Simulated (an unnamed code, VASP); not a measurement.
Two plane-wave programs on CuRe3

INCAR

```
SYSTEM = CuRe3
ALGO = Fast ; EDIFF = 1E-6
EDIFFG = -0.01 ; ENCUT = 600
GGA = PE ; IBRION = 2
ISIF = 3 ; ISMEAR = 0
LASPH = .TRUE. ; LCHARG = .FALSE.
LREAL = .FALSE. ; LWAVE = .FALSE.
NELM = 100 ; NSW = 100
PREC = Accurate ; SIGMA = 0.1
```

File KPOINTS:

```
k-points
0
G
  12 12 12
  0 0 0
```

Contents of POSCAR:

```
CuRe3
1.0
    3.8405442317      0.0000000000      0.0000000000
    0.0000000000      3.8405442317      0.0000000000
    0.0000000000      0.0000000000      3.8405442317
Cu Re
1 3
Direct
    0.0000000000      0.0000000000      0.0000000000
    0.0000000000      0.5000000000      0.5000000000
    0.5000000000      0.0000000000      0.5000000000
    0.5000000000      0.5000000000      0.0000000000
```

Input for the unnamed code:

```yaml
crystal:
  lattice:
    - [3.8405442317, 0.0, 0.0]
    - [0.0, 3.8405442317, 0.0]
    - [0.0, 0.0, 3.8405442317]
  atoms:
    - { symbol: Cu, position: [0.0, 0.0, 0.0] }
    - { symbol: Re, position: [0.0, 0.5, 0.5] }
    - { symbol: Re, position: [0.5, 0.0, 0.5] }
    - { symbol: Re, position: [0.5, 0.5, 0.0] }
basis:
  ecutwfc: 420
kpoints:
  mp_grid: { grid: [12, 12, 12] }
hamiltonian:
  xc: pbe
scf:
  occupations: { method: gaussian, width: 0.1 }
output:
  forces: true
  stress: true
  eigenvalues: true
  write_density: true
  write_potential: true
  elf: true
  volumetric_format: npy
relax:
  adjacent_minimum: "off"
  f_tol: 0.01
  max_steps: 80
  cell: { stress_tol: 0.05 }
```

Change from the starting cell: species swapped into the TaCo3 type (Pm-3m, No. 221).

Alike in both runs: task relaxation of cell and atoms; functional PBE; k mesh 12 × 12 × 12; occupations gaussian, width 0.1 eV; no spin polarisation.

|  | VASP | unnamed code |
| --- | --- | --- |
| version | VASP 6.6.1 | unnamed code |
| potentials or method | VASP PAW PBE potentials, release 64 (Cu, Re) | scalar-relativistic, plane waves, PAW |
| plane-wave cutoff (eV) | 600 | 420 |
| valence electrons in the cell | 32 | 64 |

```csv
,VASP,unnamed code,unnamed code less VASP
"gap on the k mesh at the Fermi level, each at its own relaxed structure (eV)",none,none,-
relaxed volume (Å³/atom),14.19,14.19,-0.001
relaxed cell length with the largest relative difference (Å),3.843,3.843,0.0000
```

A gap of «none» marks a metal or a gap that the smearing closes. The two sets of potentials don't hold the same shells in valence.

Spin-orbit coupling is left out, which matters for the levels of Re.

Time and hardware:

- unnamed code: 49 s of wall time on 1 thread of an Arm Neoverse V1, started by `dft run input.yaml --threads 1 --pin off --max-ram 2048MiB --backend cpu --events-out ev --progress --plain --runs-dir out`.

Each time is that of a single run on a host shared with other jobs, which can slow it. The unnamed code's time covers its whole relaxation, of 4 steps. The unnamed code was a development build.
